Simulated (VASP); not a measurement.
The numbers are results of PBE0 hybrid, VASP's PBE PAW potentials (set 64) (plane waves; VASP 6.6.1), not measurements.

Input for VASP

### KPOINTS
```
Automatic mesh
0
Gamma
6 6 6
0 0 0
```

File KPOINTS_OPT:
```
named points and PBE's band edges
8
Reciprocal
  0.000000   0.000000   0.000000 1 ! GAMMA
 -0.500000  -0.500000   0.000000 1 ! X
  0.000000   0.000000   0.500000 1 ! L
 -0.500000  -0.250000   0.250000 1 ! W
 -0.375000   0.000000   0.375000 1 ! K
 -0.375000  -0.375000   0.250000 1 ! U
  0.000000   0.000000   0.035710 1 ! near an edge
 -0.035710  -0.035710   0.000000 1 ! near an edge
```

### POSCAR
```
ZnSe
1
    0.0000000000     2.8698492404     2.8698492404
    2.8698492404     0.0000000000     2.8698492404
    2.8698492404     2.8698492404     0.0000000000
Zn Se
1 1
Direct
  1.0000000000   0.0000000000   1.0000000000
  0.2500000000   0.2500000000   0.2500000000
```

**INCAR**
```
AEXX  =  0.25
ALGO  =  Normal
EDIFF  =  1E-6
ENCUT  =  520
GGA  =  PE
HFRCUT  =  -1
ISIF  =  2
ISMEAR  =  0
ISYM  =  3
LASPH  =  .True.
LCHARG  =  .False.
LHFCALC  =  .True.
LMAXMIX  =  4
LREAL  =  .False.
LWAVE  =  .False.
NELM  =  60
PREC  =  Accurate
PRECFOCK  =  Fast
SIGMA  =  0.05
SYSTEM  =  ZnSe
```

POTCAR, in this order: Zn Se (PBE.64 set). Program: vasp_std. Read from the step before: WAVECAR.

What VASP printed:

### OUTCAR
```
 ion  position               nearest neighbor table
   1  0.000  0.000  0.000-   2 2.49   2 2.49   2 2.49   2 2.49
   2  0.250  0.250  0.250-   1 2.49   1 2.49   1 2.49   1 2.49
  LATTYP: Found a face centered cubic cell.
 ALAT       =     5.7396984808
 Subroutine PRICEL returns:
 Original cell was already a primitive cell.
 Subroutine GETGRP returns: Found 24 space group operations
The static configuration has the point symmetry T_d .
The dynamic configuration has the point symmetry T_d .
 Subroutine INISYM returns: Found 24 space group operations
 Subroutine IBZKPT returns following result:
 Found     16 irreducible k-points:

 Following reciprocal coordinates:
            Coordinates               Weight
  0.000000  0.000000  0.000000      1.000000
  0.166667  0.000000  0.000000      8.000000
  0.333333  0.000000  0.000000      8.000000
  0.500000  0.000000  0.000000      4.000000
  0.166667  0.166667  0.000000      6.000000
  0.333333  0.166667  0.000000     24.000000
  0.500000  0.166667  0.000000     24.000000
 -0.333333  0.166667  0.000000     24.000000
 -0.166667  0.166667  0.000000     12.000000
...
```

File OSZICAR:
```
       N       E                     dE             d eps       ncg     rms          rms(c)
DAV:   1    -0.796874499912E+01   -0.79687E+01   -0.72143E-01   539   0.258E+01    0.192E+00
DAV:   2    -0.796047633689E+01    0.82687E-02   -0.17908E-01   496   0.865E+00    0.107E+00
DAV:   3    -0.796046687285E+01    0.94640E-05   -0.20072E-02   501   0.250E+00    0.680E-01
DAV:   4    -0.796013294333E+01    0.33393E-03   -0.15812E-03   456   0.500E-01    0.400E-01
DAV:   5    -0.795998313704E+01    0.14981E-03   -0.27132E-04   576   0.202E-01    0.233E-01
DAV:   6    -0.795995497717E+01    0.28160E-04   -0.63222E-05   451   0.719E-02    0.130E-01
DAV:   7    -0.795994253551E+01    0.12442E-04   -0.79628E-06   456   0.367E-02    0.725E-02
DAV:   8    -0.795993736311E+01    0.51724E-05   -0.22571E-06   441   0.150E-02    0.386E-02
DAV:   9    -0.795993553988E+01    0.18232E-05   -0.83591E-07   243   0.741E-03    0.207E-02
DAV:  10    -0.795993489700E+01    0.64288E-06   -0.37101E-07   208   0.531E-03
   1 F= -.79599349E+01 E0= -.79599349E+01  d E =-.783422E-13
       N       E                     dE             ncg
```

### OUTCAR
```
------------------------ aborting loop because EDIFF is reached ----------------------------------------
  FORCE on cell =-STRESS in cart. coord.  units (eV):
  Direction    XX          YY          ZZ          XY          YZ          ZX
  --------------------------------------------------------------------------------------
  Total       -0.4198042     -0.4198042     -0.4198042     -0.0000000     -0.0000000     -0.0000000
  in kB      -14.2282053    -14.2282053    -14.2282053     -0.0000000     -0.0000000     -0.0000000
  external PRESSURE =     -14.2282053 kB  Pullay stress =       0.0000000 kB
  volume of cell :       47.27
      direct lattice vectors                 reciprocal lattice vectors
     0.000000000  2.869849240  2.869849240    -0.174225180  0.174225180  0.174225180
     2.869849240  0.000000000  2.869849240     0.174225180 -0.174225180  0.174225180
     2.869849240  2.869849240  0.000000000     0.174225180  0.174225180 -0.174225180
  FREE ENERGIE OF THE ION-ELECTRON SYSTEM (eV)
  ---------------------------------------------------
  free  energy   TOTEN  =        -7.9599348970 eV

  energy  without entropy=       -7.9599348970  energy(sigma->0) =       -7.95993490

  exchange ACFDT corr.  =         0.00000000  see jH, gK, PRB 81, 115126
```
(Selected blocks of OUTCAR.)

The compound is ZnSe in the zinc blende structure. Its cell was relaxed first with PBE, not PBE0, and is held fixed here, so a pressure remains.
